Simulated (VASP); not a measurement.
Method: PW91 GGA, VASP's PBE PAW potentials (set 64) (plane waves; VASP 6.6.1).

VASP ran on this input.

### POSCAR
```
ZrN
1
    0.0000000000     2.2990220912     2.2990220912
    2.2990220912     0.0000000000     2.2990220912
    2.2990220912     2.2990220912    -0.0000000000
Zr N
1 1
Direct
  0.0000000000   0.0000000000   0.0000000000
  0.5000000000   0.5000000000   0.5000000000
```

### INCAR
```
ALGO=Normal
EDIFF=1E-7
ENCUT=520
GGA=91
ICHARG=11
ISMEAR=0
LASPH=.TRUE.
LCHARG=.FALSE.
LMAXMIX=4
LORBIT=11
LREAL=.FALSE.
LWAVE=.FALSE.
NELM=100
PREC=Accurate
SIGMA=0.05
SYSTEM=ZrN
```

### KPOINTS
```
k-points along high-symmetry lines
15
Line-mode
Reciprocal
  0.000000   0.000000   0.000000 ! GAMMA
  0.500000   0.000000   0.500000 ! X

  0.500000   0.000000   0.500000 ! X
  0.625000   0.250000   0.625000 ! U

  0.375000   0.375000   0.750000 ! K
  0.000000   0.000000   0.000000 ! GAMMA

  0.000000   0.000000   0.000000 ! GAMMA
  0.500000   0.500000   0.500000 ! L

  0.500000   0.500000   0.500000 ! L
  0.500000   0.250000   0.750000 ! W

  0.500000   0.250000   0.750000 ! W
  0.500000   0.000000   0.500000 ! X
```

POTCAR, in this order: Zr_sv N (PBE.64 set). Program: vasp_std. Read from the step before: CHGCAR.

Output of the run:

File OUTCAR:
```
 ion  position               nearest neighbor table
   1  0.000  0.000  0.000-   2 2.30   2 2.30   2 2.30   2 2.30   2 2.30   2 2.30
   2  0.500  0.500  0.500-   1 2.30   1 2.30   1 2.30   1 2.30   1 2.30   1 2.30
  LATTYP: Found a face centered cubic cell.
 ALAT       =     4.5980441824
 Subroutine PRICEL returns:
 Original cell was already a primitive cell.
 Subroutine GETGRP returns: Found 48 space group operations
The static configuration has the point symmetry O_h .
The dynamic configuration has the point symmetry O_h .
 Subroutine INISYM returns: Found 48 space group operations
   k-points           NKPTS =     90   k-points in BZ     NKDIM =     90   number of bands    NBANDS=     12
   number of dos      NEDOS =    301   number of ions     NIONS =      2
   total plane-waves  NPLWV =  13824
   dimension x,y,z NGX =    24 NGY =   24 NGZ =   24
   dimension x,y,z NGXF=    48 NGYF=   48 NGZF=   48
   ions per type =               1   1
   PREC   = accura    normal or accurate (medium, high low for compatibility)
   ISTART =      0    job   : 0-new  1-cont  2-samecut
   ICHARG =     11    charge: 1-file 2-atom 10-const
   ISPIN  =      1    spin polarized calculation?
   LNONCOLLINEAR =      F non collinear calculations
   LSORBIT =      F    spin-orbit coupling
   INIWAV =      1    electr: 0-lowe 1-rand  2-diag
   ENCUT  =  520.0 eV  38.22 Ry    6.18 a.u.   6.05  6.05  6.05*2*pi/ulx,y,z
...
```

File OSZICAR:
```
       N       E                     dE             d eps       ncg     rms          rms(c)
DAV:   1     0.127762549657E+03    0.12776E+03   -0.96929E+03  2176   0.141E+03
DAV:   2    -0.118753105277E+02   -0.13964E+03   -0.13261E+03  2512   0.369E+02
DAV:   3    -0.181761159992E+02   -0.63008E+01   -0.61911E+01  3324   0.708E+01
DAV:   4    -0.183694265871E+02   -0.19331E+00   -0.19291E+00  2720   0.109E+01
DAV:   5    -0.183756050845E+02   -0.61785E-02   -0.61368E-02  3152   0.154E+00
DAV:   6    -0.183757080638E+02   -0.10298E-03   -0.10298E-03  2724   0.169E-01
DAV:   7    -0.183757095274E+02   -0.14636E-05   -0.14636E-05  3132   0.164E-02
DAV:   8    -0.183757095604E+02   -0.32992E-07   -0.32518E-07  1884   0.187E-03
   1 F= -.18375710E+02 E0= -.18373779E+02  d E =-.386203E-02
```

**OUTCAR**
```
 val. band max:       11.3917416434   @ k =   0.5000   0.1786   0.6786

 cond. band min:      11.4159490229   @ k =   0.0000   0.0000   0.0000



 k-point     1 :       0.0000    0.0000    0.0000
  band No.  band energies     occupation
      1     -37.6787      2.00000
      2     -15.3983      2.00000
      3     -15.3983      2.00000
      4     -15.3983      2.00000
      5      -4.3745      2.00000
      6       9.1744      2.00000
      7       9.1744      2.00000
      8       9.1744      2.00000
      9      11.4159      0.85392
     10      11.4159      0.85392
     11      11.4159      0.85392
     12      13.3736      0.00000

 k-point     2 :       0.0357    0.0000    0.0357
  band No.  band energies     occupation
      1     -37.6764      2.00000
      2     -15.4136      2.00000
      3     -15.4027      2.00000
      4     -15.4027      2.00000
      5      -4.3404      2.00000
      6       8.9273      2.00000
      7       9.1179      2.00000
      8       9.1179      2.00000
      9      11.3561      1.86897
     10      11.5308      0.00060
     11      11.5308      0.00060
     12      13.3918      0.00000

 k-point     3 :       0.0714    0.0000    0.0714
  band No.  band energies     occupation
      1     -37.6698      2.00000
      2     -15.4581      2.00000
      3     -15.4158      2.00000
      4     -15.4158      2.00000
      5      -4.2430      2.00000
      6       8.3450      2.00000
      7       8.9808      2.00000
      8       8.9808      2.00000
      9      11.1860      2.00000
     10      11.8409      0.00000
     11      11.8409      0.00000
     12      13.4460      0.00000

 k-point     4 :       0.1071    0.0000    0.1071
  band No.  band energies     occupation
      1     -37.6590      2.00000
      2     -15.5274      2.00000
      3     -15.4367      2.00000
      4     -15.4367      2.00000
      5      -4.0961      2.00000
      6       7.6611      2.00000
      7       8.8190      2.00000
...
```

The density is held fixed in this step, so its total energy and stress have no physical meaning.

The compound is ZrN in the rock salt structure. It was relaxed first. The electron count is odd and the run is not spin-polarised, which forces a metal.
